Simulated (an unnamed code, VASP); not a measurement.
# Cross-check of Mo4F between VASP and the unnamed code

One calculation is typed for both programs; each brings its own data sets. How far apart do they land? Of the first pair: The structure shown is the start of the unnamed-code relaxation below; VASP solves that cell, so the two are compared at the walk's first step.

Calculated with the unnamed code; plane waves, with VASP 6.6.1 beside it; PBE.

## Step 1: Starting point

The cell holds 5 atoms: 4 Mo and 1 F. Cell: a = 3.161 Å, b = 2.737 Å, c = 22.881 Å, α = 90.0°, β = 90.0°, γ = 54.7°. It derives from Mo. Vacuum lies along c.

## Step 2: unnamed code: relaxation, PBE

The unnamed code runs on its PAW soft_1 files.

The two programs are compared at the cell with which this relaxation starts, whose forces are those of its first step.

File input.yaml:

```yaml
crystal:
  lattice:
    - [3.1607549426, 0.0, 0.0]
    - [1.5803774713, 2.2349938257, 0.0]
    - [0.0, 0.0, 22.8810951229]
  atoms:
    - { symbol: Mo, position: [0.5, 0.0, 0.32786] }
    - { symbol: Mo, position: [0.0, 0.0, 0.425538] }
    - { symbol: Mo, position: [0.5, 0.0, 0.523217] }
    - { symbol: Mo, position: [0.0, 0.0, 0.620895] }
    - { symbol: F, position: [0.375, 0.25, 0.67214] }
  periodic: [true, true, false]
kpoints:
  mp_grid: { grid: [12, 12, 1] }
hamiltonian:
  xc: pbe
  pseudopotentials: { kind: paw, paw: { folder: soft_1 } }
scf:
  occupations: { method: methfessel_paxton, width: 0.15 }
output:
  forces: true
  eigenvalues: true
relax:
  adjacent_minimum: "off"
  f_tol: 0.003
  max_steps: 120
  constraints: [{ sites: [0, 1] }]
```

Command:

```bash
dft run input.yaml --threads 8 --pin off --max-ram 20480MiB --backend cpu --events-out ev --progress --plain --runs-dir out
```

Numbers of over 12 decimals in the logs are rounded to 6 here.

What it wrote:

```text
Warning: crystal.periodic: the lattice vector that does not repeat stood 0.000° off the slab's normal, 22.881 Å along it as the deck builds it. The run solves the slab on a vector along the normal, 39.555 Å long, with every atom where it was (on the deck's vector they left 15.00 Å outside them, and the widest stretch free of ions among them is 2.24 Å). A fractional position that the run reports is one of the run's ce [...]
The last accepted step is kept in <dir> (removed where the run ends without a failure and the disk answers)
crystal.periodic: the lattice vector that does not repeat stood 0.000° off the slab's normal, 22.881 Å along it as the deck builds it. The run solves the slab on a vector along the normal, 39.555 Å long, with every atom where it was (on the deck's vector they left 15.00 Å outside them, and the widest stretch free of ions among them is 2.24 Å). A fractional position that the run reports is one of the run's cell, which [...]
Engine: dft, x86_64-unknown-linux-gnu
Pseudopotentials: kind: paw
Pseudopotential: Mo, paw, valence charge 14, recommended cutoff 420 eV (normal), soft_1/Mo.paw
Pseudopotential: F, paw, valence charge 7, recommended cutoff 420 eV (normal), soft_1/F.paw
Functional definition: PBE
  parameter kappa = 0.804
  parameter beta = 0.066725
  exchange = pbe_x(kappa = kappa, mu = beta*pi^2/3)
  correlation = pbe_c(beta = beta)
Crystal: 5 atoms, lattice volume = 279.427 Å³
Basis set: ecut = 420 eV, 5551 PW (Γ), exchange–correlation on 48×40×540 points (8 copies of the dense FFT grid, shifted against one another)
Bands: 38, of which v1, the nominal top of the filled ones, is band 32 counted from 1 (31 counted from 0)
Symmetry: 2 space group operations
Space group: Cm (ITA 8), of the structure as read, at distance tolerance 6.5e-5 Å
k-points: 43 of 144 (time reversal used)
Non-local potential: Mo, projectors of the file, l = 0: 3, l = 1: 2, l = 2: 2, l = 3: 1
Non-local potential: F, projectors of the file, l = 0: 2, l = 1: 2, l = 2: 1
PAW form: soft (Blöchl's): semilocal exchange-correlation on the pseudo side does not see the compensation charge
PAW one-centre angular grid: Mo, 590 points (default); XC on 64 Gauss nodes
PAW one-centre angular grid: F, 110 points (default); XC on 64 Gauss nodes
Initial density: superposition of atomic densities (neutral atoms: chi_scale 0, normalization atom)
Initial wavefunctions: pseudopotential atomic-orbital guess
Functional: x = pbe(κ = 0.804, μ = 0.219515), c = pbe(β = 0.066725)
SCF iter   1: F=—  HF=-20634.249574 eV  |F-HF|=—  |Δ(HF+E_count)|=         —  Δρ=5.84e-2  dr2=3.24e1  ethr=3.10e-3  ⟨swp⟩=12.0  Hψ=11234  notcnv=0
[...]
SCF iter   6: F=-20631.025624 eV  HF=-20631.025637 eV  |F-HF|=1.33e-5  |Δ(HF+E_count)|=   2.73e-5  S|Δr|=    0.00e0  Δρ=5.53e-5  dr2=2.20e-5  ethr=7.93e-8  ⟨swp⟩=16.6  Hψ=12218  notcnv=0
SCF 3 converged in 6 iterations: F = -20631.025624 eV  dr2 = 2.20e-5
relax step   3: F+E_penalty+E_count = -20631.02562379 eV  Δ(F+E_penalty+E_count) = -1.497e-1 eV  max|allowed force component| = 2.181e-1 eV/Å  Δτ_max = 0.1915 Å  (6 SCF iters, dr2 threshold 4.99e-5 eV, accepted)
[...]
relax step   4: F+E_penalty+E_count = -20631.03311659 eV  Δ(F+E_penalty+E_count) = -7.493e-3 eV  max|allowed force component| = 1.102e-1 eV/Å  Δτ_max = 0.0434 Å  (6 SCF iters, dr2 threshold 2.97e-6 eV, accepted)
[...]
relax step   5: F+E_penalty+E_count = -20631.03469343 eV  Δ(F+E_penalty+E_count) = -1.577e-3 eV  max|allowed force component| = 2.940e-2 eV/Å  Δτ_max = 0.0359 Å  (5 SCF iters, dr2 threshold 7.59e-7 eV, accepted)
[...]
relax step   6: F+E_penalty+E_count = -20631.03472821 eV  Δ(F+E_penalty+E_count) = -3.478e-5 eV  max|allowed force component| = 3.209e-3 eV/Å  Δτ_max = 0.0036 Å  (6 SCF iters, dr2 threshold 6.15e-8 eV, accepted)
[...]
relax step   7: F+E_penalty+E_count = -20631.03472935 eV  Δ(F+E_penalty+E_count) = -1.136e-6 eV  max|allowed force component| = 1.819e-4 eV/Å  Δτ_max = 0.0010 Å  (5 SCF iters, accepted)
SCF converged after 5 iterations
Stability not checked: this state was not tested for a lower state beside it, because cold or Methfessel-Paxton smearing, or corrected tetrahedra, fill the levels in a way that the test cannot read (fill_not_monotonic; see scf.lower_state_search)
Free energy (F): -20631.034729 eV
Harris-Foulkes:  -20631.034729 eV  (|F-HF|=4.12e-8)
Internal energy: -20631.035361 eV  (E = F + TS)
E sigma→0 (E₀):  -20631.034887 eV
Entropy (-TS):   0.000632 eV (0.126 meV/atom)
Fermi energy:    -5.091592 eV
--- Per-component energies (eV) ---
  E_band       = -1809.893429
  E_kinetic    = 1881.114869
  E_local      = -341557.238494  (includes V_loc(G=0)·N_el)
  E_nonlocal   = 681.592653
  E_hartree    = 169434.830903
  E_xc         = -778.939468
  E_vxc        = -973.574319  (∫ρ·V_xc dr)
  E_paw        = -13051.991926  (= ΣΔE_a)
  E_vpaw       = -711.445094  (= ΣTr[D̂ρ^β])
  E_aug_tail   = 0.000888  (compensation charges beyond the density's cutoff)
  E_ewald      = 162759.595215
  E_smearing   = 0.000632  (= −TS)
  E_closure    = 0.000000  (closes the sum)
  Σ components = -20631.034729   (vs F -20631.034729, Δ=0.00e0)
--- Forces (eV/Å), atoms counted from 1 ---
  atom   1  Mo     0.00000000    -0.00016869     0.62192041
  atom   2  Mo    -0.00000000     0.00009799    -0.62196480
  atom   3  Mo     0.00000000    -0.00002034     0.00003788
  atom   4  Mo     0.00000000     0.00018194     0.00016911
  atom   5  F     -0.00000000    -0.00009410    -0.00015589
  max |Σ_I F_I| component: 6.71e-6 eV/Å
--- Band table (eV; the first three rows and the last of 43) ---
  k-point 0: bands = [... 28 lower, -6.5929, -6.5131, -6.0927, -5.9615, -4.8711, -4.4315, -4.2650, -3.8470, ... 2 higher]
  k-point 1: bands = [... 28 lower, -6.4840, -6.4185, -6.2476, -6.1411, -5.2683, -4.9489, -4.8719, -4.4387, ... 2 higher]
  k-point 2: bands = [... 28 lower, -6.6504, -6.4524, -6.2121, -5.8715, -5.6713, -5.5840, -5.2087, -5.0672, ... 2 higher]
  k-point 42: bands = [... 28 lower, -6.5897, -6.3964, -6.1133, -5.8301, -4.9311, -4.3667, -3.7965, -3.4953, ... 2 higher]
--- Relaxed structure (7 steps of the walk, 7 accepted, 0 SCFs on fresh bases) ---
  F+E_penalty+E_count = -20631.03472935 eV   max|allowed force component| = 1.819e-4 eV/Å
  cell:  # Å, volume = 279.4272 Å³
    - [3.1607549426, 0.0, 0.0]
    - [1.5803774713, 2.2349938257, 0.0]
    - [0.0, 0.0, 39.555007]
  atoms:
    - { symbol: Mo, position: [0.500000, 0.0, 0.189655] }
    - { symbol: Mo, position: [0.0, 0.0, 0.246158] }
    - { symbol: Mo, position: [0.503666, -0.00733106, 0.302777] }
    - { symbol: Mo, position: [0.021724, -0.043447, 0.357433] }
    - { symbol: F, position: [0.350095, 0.299811, 0.395213] }
```

The job ended after 46 s (8 threads of Intel Xeon at 2.70GHz, shared host; peak memory 1 GiB).

## Step 3: VASP: single point, PBE, start cell, pair 1

The same cell, functional, mesh and smearing now go to VASP, with its own data sets.

Lines of VASP's logs that name or quote its potential files are left out.

File INCAR:

```
SYSTEM = Mo4F
PREC = Accurate
ENCUT = 520
EDIFF = 1E-06
NELM = 120
ISMEAR = 1
SIGMA = 0.15
LREAL = .FALSE.
ALGO = Normal
GGA = PE
NBANDS = 39
LASPH = .TRUE.
LORBIT = 11
LWAVE = .FALSE.
LCHARG = .FALSE.
ISIF = 2
LDIPOL = .TRUE.
IDIPOL = 3
DIPOL = 0.5 0.5 0.517
LVHAR = .TRUE.
GGA_COMPAT = .FALSE.
NELMDL = -8
KPAR = 2
```

File POSCAR:

```
Mo4F
1.0
    3.1607549426      0.0000000000      0.0000000000
    1.5803774713      2.2349938257      0.0000000000
    0.0000000000      0.0000000000     22.8810951229
Mo F
4 1
Direct
    0.4999998509      0.0000000000      0.3278600067
    0.9999998509      0.0000000000      0.4255379801
    0.4999998509      0.0000000000      0.5232170023
    0.9999998509      0.0000000000      0.6208950194
    0.3749999530      0.2499997958      0.6721399879
```

File KPOINTS:

```
Automatic mesh
0
Gamma
12 12 1
0 0 0
```

PAW data sets: Mo_sv and F (PBE family, release 64).

Command:

```bash
mpirun -np 2 vasp_std
```

What it wrote:

```text
[banner, memory and clock lines left out]
running    2 mpi-ranks, on    1 nodes
 distrk:  each k-point on    1 cores,    2 groups
 distr:  one band on    1 cores,    1 groups

 POSCAR found type information on POSCAR MoF
 POSCAR found :  2 types and       5 ions
 LDA part: xc-table for (Slater+PW92), standard interpolation
 POSCAR, INCAR and KPOINTS ok, starting setup
 FFT: planning ... GRIDC
 FFT: planning ... GRID_SOFT
 FFT: planning ... GRID
 WAVECAR not read
 entering main loop
       N       E                     dE             d eps       ncg     rms          rms(c)
DAV:   1     0.716966920967E+03    0.71697E+03   -0.39825E+04  4058   0.150E+03
DAV:   2    -0.213409556331E+02   -0.73831E+03   -0.71697E+03  3895   0.465E+02
DAV:   3    -0.493939952517E+02   -0.28053E+02   -0.27124E+02  4215   0.848E+01
DAV:   4    -0.501264739007E+02   -0.73248E+00   -0.71817E+00  4229   0.120E+01
DAV:   5    -0.501490443796E+02   -0.22570E-01   -0.22505E-01  4309   0.171E+00
DAV:   6    -0.501497608905E+02   -0.71651E-03   -0.71568E-03  4395   0.255E-01
DAV:   7    -0.501497824709E+02   -0.21580E-04   -0.21569E-04  3955   0.367E-02
DAV:   8    -0.501497833748E+02   -0.90392E-06   -0.90350E-06  3275   0.680E-03    0.315E+01
DAV:   9    -0.604998812199E+02   -0.10350E+02   -0.66750E+01  4775   0.444E+01    0.417E+01
DAV:  10    -0.525005311657E+02    0.79994E+01   -0.12435E+02  4781   0.315E+01    0.166E+01
DAV:  11    -0.827647730142E+02   -0.30264E+02   -0.39923E+02  5001   0.548E+01    0.304E+01
DAV:  12    -0.510943054893E+02    0.31670E+02   -0.59827E+01  4087   0.274E+01    0.154E+01
DAV:  13    -0.462189579647E+02    0.48753E+01   -0.27511E+01  4666   0.159E+01    0.509E+00
DAV:  14    -0.462115781323E+02    0.73798E-02   -0.26917E+00  4236   0.724E+00    0.403E+00
[...]
DAV:  25    -0.460743591775E+02   -0.45860E-04   -0.97206E-06  3577   0.128E-02    0.146E-02
DAV:  26    -0.460743878904E+02   -0.28713E-04   -0.60371E-06  3333   0.106E-02    0.123E-02
DAV:  27    -0.460744047270E+02   -0.16837E-04   -0.56257E-06  3297   0.996E-03    0.816E-03
DAV:  28    -0.460744216025E+02   -0.16875E-04   -0.16418E-06  2782   0.516E-03    0.641E-03
DAV:  29    -0.460744391954E+02   -0.17593E-04   -0.25020E-06  2861   0.697E-03    0.622E-03
DAV:  30    -0.460744445565E+02   -0.53611E-05   -0.11385E-06  2637   0.434E-03    0.327E-03
DAV:  31    -0.460744464397E+02   -0.18832E-05   -0.23581E-07  2210   0.218E-03    0.202E-03
DAV:  32    -0.460744464673E+02   -0.27623E-07   -0.68691E-08  2041   0.154E-03
   1 F= -.46074446E+02 E0= -.46075200E+02  d E =0.225938E-02
```

From OUTCAR (step 3):

```text
ion  position               nearest neighbor table
   1  0.500  0.000  0.328-   2 2.74   2 2.74   2 3.16   2 3.16
   2  1.000  0.000  0.426-   1 2.74   1 2.74   3 2.74   3 2.74   1 3.16   1 3.16   3 3.16   3 3.16

  LATTYP: Found a base centered orthorhombic cell.
 ALAT       =     3.1607549426
 B/A-ratio  =     1.4142151899
 C/A-ratio  =     7.2391234178

 Subroutine GETGRP returns: Found  2 space group operations
 (whereof  2 operations were pure point group operations)

The static configuration has the point symmetry C_1h.

 Found     43 irreducible k-points:

   k-points           NKPTS =     43   k-points in BZ     NKDIM =     43   number of bands    NBANDS=     39

   dimension x,y,z NGX =    24 NGY =   20 NGZ =  180
   dimension x,y,z NGXF=    48 NGYF=   40 NGZF=  360

   ENCUT  =  520.0 eV  38.22 Ry    6.18 a.u.   5.88  5.09 42.54*2*pi/ulx,y,z

   NELECT =      63.0000    total number of electrons

 k-points in reciprocal lattice and weights: Automatic mesh
   0.00000000  0.00000000  0.00000000       0.007
   0.08333333  0.00000000  0.00000000       0.028
   0.16666667  0.00000000  0.00000000       0.028
   0.25000000  0.00000000  0.00000000       0.028
   0.33333333  0.00000000  0.00000000       0.028
   0.41666667  0.00000000  0.00000000       0.028
   0.50000000  0.00000000  0.00000000       0.014
   0.00000000  0.08333333  0.00000000       0.014
   0.16666667  0.08333333  0.00000000       0.014
[...]
-0.08333333  0.41666667  0.00000000       0.028
   0.00000000  0.50000000  0.00000000       0.007

 dipolmoment           0.000000      0.000000     -0.059733 electrons x Angstroem

 average (electrostatic) potential at core
       1 -78.5540       2 -78.7689       3 -78.7691       4 -79.4071       5 -80.4402

 E-fermi :   3.1619

 k-point     1 :       0.0000    0.0000    0.0000
  band No.  band energies     occupation
    ...
     28       1.5099      2.00000
     29       1.5239      2.00000
     30       1.7285      2.00000
     31       2.1350      2.00000
     32       2.2657      2.00000
     33       3.6091     -0.00021
     34       3.6723     -0.00002
     35       4.0246     -0.00000
     36       4.3750     -0.00000
     37       4.3980     -0.00000
    ...

 k-point     2 :       0.0833    0.0000    0.0000
  band No.  band energies     occupation
    ...
     28       1.3405      2.00000
     29       1.5061      2.00000
     30       1.7601      2.00000
     31       1.9101      2.00000
     32       2.4417      2.00000
     33       3.2992     -0.02795
     34       3.6809     -0.00001
     35       3.8781     -0.00000
     36       4.2188     -0.00000
     37       4.3305     -0.00000
    ...

 k-point     3 :       0.1667    0.0000    0.0000
  band No.  band energies     occupation
    ...
     29       1.2709      2.00000
     30       1.4345      2.00000
     31       2.2614      2.00000
     32       2.5086      2.00000
     33       3.0053      2.05814
     34       3.5420     -0.00199
     35       4.0109     -0.00000
     36       4.0834     -0.00000
     37       4.3949     -0.00000
     38       4.5459     -0.00000
    ...

  Total        1.2204146      1.6687079      3.2174457      0.0000000     -0.3075586      0.0000000
  in kB       12.0968980     16.5404357     31.8917134      0.0000000     -3.0485583      0.0000000
  external PRESSURE =      20.1763490 kB  Pullay stress =       0.0000000 kB

  energy-cutoff  :      520.00
  volume of cell :      161.64
      direct lattice vectors                 reciprocal lattice vectors
     3.160754943  0.000000000  0.000000000     0.316380111 -0.223714265  0.000000000
     1.580377471  2.234993826  0.000000000     0.000000000  0.447428529  0.000000000
     0.000000000  0.000000000 22.881095123     0.000000000  0.000000000  0.043704202

 POSITION                                       TOTAL-FORCE (eV/Angst)
 -----------------------------------------------------------------------------------
      1.58038      0.00000      7.50180         0.000000      0.024258      0.651114
      3.16075      0.00000      9.73678         0.000000      0.034286     -0.630684
      1.58038      0.00000     11.97178         0.000000      0.314838      0.098427
      3.16075      0.00000     14.20676         0.000000     -0.980446     -4.424931
      1.58038      0.55875     15.37930        -0.000000      0.607064      4.306074
 -----------------------------------------------------------------------------------
    total drift:                                0.003996      0.000099      0.000407

  FREE ENERGIE OF THE ION-ELECTRON SYSTEM (eV)
  ---------------------------------------------------
  free  energy   TOTEN  =       -46.0744464673 eV

  energy  without entropy=      -46.0767058427  energy(sigma->0) =      -46.07519959

 vacuum level on the upper side and lower side of the slab         6.229         7.759

 total charge
# of ion       s       p       d       tot
------------------------------------------
    1        2.370   6.125   3.870  12.365
    2        2.375   6.200   3.887  12.462
    3        2.375   6.202   3.895  12.472
    4        2.308   6.194   4.021  12.523
    5        1.746   4.393   0.000   6.140
--------------------------------------------------
tot         11.175  29.115  15.673  55.962

[... 3 further parts left out ...]
```

This run has no spin polarisation, so a moment on Mo, if there is one, isn't seen. Its electron count is odd, so without a moment it is a metal by construction.

## Step 4: Comparison

Known differences besides the potentials themselves: the unnamed code cuts the interaction across the vacuum, VASP repeats the sheet with a dipole correction (LDIPOL); the cutoff is 420 eV in the unnamed code and 520 eV in VASP. Total energies have different zeros and are not compared.

Forces (eV/Å; atoms numbered as in POSCAR):

```tsv
atom	unnamed code x, y, z	VASP x, y, z
Mo1	0.000, 0.024, 0.671	0.000, 0.024, 0.651
Mo2	0.000, 0.034, -0.627	0.000, 0.034, -0.631
Mo3	0.000, 0.315, 0.092	0.000, 0.315, 0.098
Mo4	0.000, -1.004, -4.345	0.000, -0.980, -4.425
F5	0.000, 0.631, 4.209	0.000, 0.607, 4.306
```

The forces differ by 34 meV/Å r.m.s., which is 2.1 % of the r.m.s. force of 1.641 eV/Å (both taken over all components). Where the cell holds vacuum, a pressure given here is an average over it and none of the material.

## Step 5: unnamed code: relaxation, PBE

This run makes the geometry at which the two programs are then compared.

The structure compared here is the end of the unnamed-code relaxation.

This is the run of step 2 again, met here at its other cell.

## Step 6: VASP: single point, PBE, relaxed atoms in a fixed cell, pair 2

The same cell, functional, mesh and smearing now go to VASP, with its own data sets.

Changes to INCAR since step 3:

```diff
@@ -18,3 +18,3 @@
 IDIPOL = 3
-DIPOL = 0.5 0.5 0.517
+DIPOL = 0.5 0.5 0.299
 LVHAR = .TRUE.
```

File POSCAR:

```
Mo4F
1.0
    3.1607549426      0.0000000000      0.0000000000
    1.5803774713      2.2349938257      0.0000000000
    0.0000000000      0.0000000000     39.5550068578
Mo F
4 1
Direct
    0.5000000000      0.0000000000      0.1896547730
    0.0000000001      0.0000000000      0.2461578503
    0.5036655280      0.9926689440      0.3027774805
    0.0217235577      0.9565528848      0.3574325129
    0.3500946119      0.2998107763      0.3952126996
```

KPOINTS is that of step 3.

Command:

```bash
mpirun -np 2 vasp_std
```

What it wrote:

```text
[... set-up lines as in an earlier step ...]
 entering main loop
       N       E                     dE             d eps       ncg     rms          rms(c)
DAV:   1     0.609026042721E+03    0.60903E+03   -0.38360E+04  4562   0.137E+03
DAV:   2    -0.231776027022E+02   -0.63220E+03   -0.61761E+03  4136   0.400E+02
DAV:   3    -0.496897550842E+02   -0.26512E+02   -0.25482E+02  3970   0.751E+01
DAV:   4    -0.506535979109E+02   -0.96384E+00   -0.94216E+00  4497   0.111E+01
[...]
DAV:  31    -0.467951305791E+02   -0.19935E-05   -0.16581E-07  2070   0.212E-03    0.477E-04
DAV:  32    -0.467951319606E+02   -0.13815E-05   -0.78956E-08  1915   0.121E-03    0.496E-04
DAV:  33    -0.467951326902E+02   -0.72962E-06   -0.42961E-08  1887   0.686E-04
   1 F= -.46795133E+02 E0= -.46795353E+02  d E =0.661921E-03
```

Parts of OUTCAR (step 6):

```text
  Total       -2.5747972     -0.8437025     -1.2189570      0.0000000     -0.0405185      0.0000000
  in kB      -14.7633528     -4.8376151     -6.9892464      0.0000000     -0.2323246      0.0000000
  external PRESSURE =      -8.8634048 kB  Pullay stress =       0.0000000 kB

 POSITION                                       TOTAL-FORCE (eV/Angst)
 -----------------------------------------------------------------------------------
      1.58038      0.00000      7.50180         0.000000     -0.000028      0.602243
      0.00000      0.00000      9.73678         0.000000      0.000104     -0.625240
      3.16075      2.21861     11.97637         0.000000     -0.000085     -0.001715
      1.58038      2.13789     14.13825        -0.000000      0.028463     -0.034934
      1.58038      0.67008     15.63264         0.000000     -0.028453      0.059646
 -----------------------------------------------------------------------------------
    total drift:                               -0.000031     -0.000385      0.000737

  FREE ENERGIE OF THE ION-ELECTRON SYSTEM (eV)
  ---------------------------------------------------
  free  energy   TOTEN  =       -46.7951326902 eV

  energy  without entropy=      -46.7957946111  energy(sigma->0) =      -46.79535333

[... 1 part as in an earlier step ...]

[... 2 further parts left out ...]
[key lines of the parts left out:]
E-fermi :  -0.8547
```

The run ends at a pressure of -0.89 GPa, with forces up to 0.63 eV/Å.

(Part 1 of 2 ends here.)

[Lines on the potential files, build, host, timing and source positions are cut from VASP's logs without a mark.]

[Logs are printed without paths, hosts, clocks, repeated set-up lines and the standing remarks that a program may print on its own settings, such as how far it seeks lower states.]

[Hosts, paths, dates, database ids (printed as entryN), source tags and the programs' standing remarks are cut or masked in the printed files.]

[VASP runs that did not converge can be left out without a line of their own.]
